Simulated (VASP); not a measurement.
Given:

```yaml
crystal:
  lattice:
    - [1.87527, -3.24806, 0.00000]
    - [1.87527, 3.24806, 0.00000]
    - [0.00000, 0.00000, 5.66878]
  atoms:
    - { symbol: Mn, position: [0.00000, 0.00000, 0.50000], spin: 3.8 }
    - { symbol: Mn, position: [0.00000, 0.00000, 0.00000], spin: 3.8 }
    - { symbol: As, position: [0.33333, 0.66667, 0.25000], spin: -0.2 }
    - { symbol: As, position: [0.66667, 0.33333, 0.75000], spin: -0.2 }
```

Level of theory: r2SCAN meta-GGA, VASP's PBE PAW potentials (set 64) (plane waves; VASP). Numerical set-up: 400 eV cut-off, 11×11×6 Γ-centred mesh, tetrahedra with Blöchl corrections, potentials Mn_pv As.

Problem. Tabulate the total density of states (states/eV per cell) against energy (eV; zero at the valence-band maximum or, without a gap, the Fermi level).

Solution. 
```csv
E (eV),DOS (states/eV)
-9.98,0.00
-9.62,0.00
-9.26,0.00
-8.90,0.00
-8.66,0.00
-8.30,0.00
-7.94,0.00
-7.58,0.00
-7.22,0.00
-6.86,0.00
-6.50,0.61
-6.14,1.22
-5.90,2.46
-5.54,2.27
-5.18,2.29
-4.82,3.90
-4.46,4.45
-4.10,5.08
-3.74,4.19
-3.38,6.05
-3.14,7.04
-2.78,4.20
-2.42,3.18
-2.06,2.97
-1.70,2.38
-1.34,1.28
-0.98,1.06
-0.62,1.32
-0.38,1.57
-0.02,1.52
0.34,1.59
0.70,2.77
1.06,2.75
1.42,5.63
1.78,5.40
2.14,4.14
2.38,2.93
2.74,3.44
3.10,0.99
3.46,2.04
```
Within 2 eV below the Fermi level the largest weight inside VASP's projection spheres is Mn d, then As p.

The compound is MnAs in the NiAs type structure. It was relaxed first.
